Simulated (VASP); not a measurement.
Method: PBE GGA, VASP's PBE PAW potentials (set 64) (plane waves; VASP).

A VASP calculation is set up with these files.

**POSCAR**
```
TiS2
1
    1.7036128782    -2.9507444334     0.0000000000
    1.7036128782     2.9507444334    -0.0000000000
   -0.0000000000     0.0000000000     6.1455735373
Ti S
1 2
Direct
  0.0000000000   0.0000000000   0.0000000000
  0.3333330000   0.6666670000   0.2317725340
  0.6666670000   0.3333330000   0.7682274660
```

### INCAR
```
! general
SYSTEM =TiS2
PREC   =Accurate
ENCUT  =480
LREAL  =F
LASPH  =T

! electronic loop
EDIFF  =1E-7
NELM   =100
ALGO   =Normal
LMAXMIX=4

! smearing
ISMEAR =1
SIGMA  =0.1

! functional
GGA    =PE

! ions
ISIF   =2

! output
LWAVE  =F
LCHARG =F
```

KPOINTS:
```
Automatic mesh
0
Gamma
10 10 6
0 0 0
```

POTCAR, in this order: Ti_sv S (PBE.64 set). Program: vasp_std.

What VASP printed:

### OSZICAR
```
       N       E                     dE             d eps       ncg     rms          rms(c)
DAV:   1     0.198684032251E+03    0.19868E+03   -0.11321E+04  2304   0.140E+03
DAV:   2    -0.335864542262E+01   -0.20204E+03   -0.19997E+03  2568   0.363E+02
DAV:   3    -0.232179766512E+02   -0.19859E+02   -0.19079E+02  3640   0.106E+02
DAV:   4    -0.237978120246E+02   -0.57984E+00   -0.57960E+00  3112   0.185E+01
DAV:   5    -0.238216318506E+02   -0.23820E-01   -0.23819E-01  3712   0.319E+00    0.147E+01
DAV:   6    -0.210357374433E+02    0.27859E+01   -0.41723E+01  3216   0.526E+01    0.115E+01
DAV:   7    -0.202553622333E+02    0.78038E+00   -0.21325E+01  3256   0.333E+01    0.586E+00
DAV:   8    -0.200491823471E+02    0.20618E+00   -0.46418E+00  2904   0.170E+01    0.314E+00
DAV:   9    -0.199587866526E+02    0.90396E-01   -0.63077E-01  3064   0.634E+00    0.718E-01
DAV:  10    -0.199584294929E+02    0.35716E-03   -0.37592E-02  3008   0.157E+00    0.379E-01
DAV:  11    -0.199628724485E+02   -0.44430E-02   -0.41154E-02  3416   0.142E+00    0.511E-01
DAV:  12    -0.199584928772E+02    0.43796E-02   -0.26098E-02  3464   0.115E+00    0.656E-02
DAV:  13    -0.199585550125E+02   -0.62135E-04   -0.24628E-04  2400   0.134E-01    0.435E-02
DAV:  14    -0.199585413209E+02    0.13692E-04   -0.12818E-04  3440   0.896E-02    0.129E-02
DAV:  15    -0.199585425383E+02   -0.12174E-05   -0.16416E-05  3000   0.259E-02    0.619E-03
DAV:  16    -0.199585429018E+02   -0.36349E-06   -0.27679E-06  2920   0.129E-02    0.314E-03
DAV:  17    -0.199585428889E+02    0.12878E-07   -0.50630E-07  2304   0.531E-03
   1 F= -.19958543E+02 E0= -.19958345E+02  d E =-.592514E-03
```

OUTCAR:
```
------------------------ aborting loop because EDIFF is reached ----------------------------------------
  FORCE on cell =-STRESS in cart. coord.  units (eV):
  Direction    XX          YY          ZZ          XY          YZ          ZX
  --------------------------------------------------------------------------------------
  Total        0.0395912      0.0395912      0.0413185      0.0000000     -0.0000000     -0.0000000
  in kB        1.0266312      1.0266314      1.0714224      0.0000000     -0.0000000     -0.0000000
  external PRESSURE =       1.0415617 kB  Pullay stress =       0.0000000 kB
  volume of cell :       61.79
      direct lattice vectors                 reciprocal lattice vectors
     1.703612878 -2.950744433  0.000000000     0.293493907 -0.169448765  0.000000000
     1.703612878  2.950744433  0.000000000     0.293493907  0.169448765  0.000000000
     0.000000000  0.000000000  6.145573537     0.000000000  0.000000000  0.162718743
  FREE ENERGIE OF THE ION-ELECTRON SYSTEM (eV)
  ---------------------------------------------------
  free  energy   TOTEN  =       -19.9585428889 eV

  energy  without entropy=      -19.9579503748  energy(sigma->0) =      -19.95834538
```
(Selected blocks of OUTCAR.)

File OUTCAR:
```
 val. band max:        4.6320214274   @ k =   0.0000   0.0000   0.3333

 cond. band min:       4.6597101784   @ k =   0.5000   0.0000   0.3333


 Fermi energy:         4.6433620039

 k-point     1 :       0.0000    0.0000    0.0000
  band No.  band energies     occupation
      1     -53.0617      2.00000
      2     -29.2849      2.00000
      3     -29.2374      2.00000
      4     -29.2374      2.00000
      5      -8.9859      2.00000
      6      -7.5802      2.00000
      7      -0.4047      2.00000
      8       1.8836      2.00000
      9       1.8836      2.00000
     10       4.0824      2.00000
     11       4.6815      0.40301
     12       4.6816      0.40291
     13       5.0972     -0.00000
     14       5.0972     -0.00000
     15       5.5218     -0.00000
     16       8.1714      0.00000

 k-point     2 :       0.1000    0.0000    0.0000
  band No.  band energies     occupation
      1     -53.0605      2.00000
      2     -29.2825      2.00000
      3     -29.2498      2.00000
      4     -29.2402      2.00000
      5      -8.8699      2.00000
      6      -7.5480      2.00000
      7      -0.2636      2.00000
      8       1.6254      2.00000
      9       1.9241      2.00000
     10       3.7675      2.00000
     11       4.1759      2.00000
     12       4.1892      2.00000
     13       5.2459     -0.00000
     14       5.5692     -0.00000
     15       5.7470     -0.00000
     16       7.8708      0.00000

 k-point     3 :       0.2000    0.0000    0.0000
  band No.  band energies     occupation
      1     -53.0576      2.00000
      2     -29.2824      2.00000
      3     -29.2758      2.00000
      4     -29.2476      2.00000
      5      -8.5448      2.00000
      6      -7.4630      2.00000
      7       0.1343      2.00000
      8       1.1369      2.00000
      9       2.0089      2.00000
     10       2.3777      2.00000
     11       3.6244      2.00000
     12       4.0612      2.00000
     13       5.1188     -0.00000
...
```

Without a dispersion term in the relaxation, distances and binding between the weakly bound layers, chains or molecules are unreliable, and so is what depends on them.

The compound is TiS2 in the 1T layered structure. It was relaxed first, which changed the volume by +8 %.
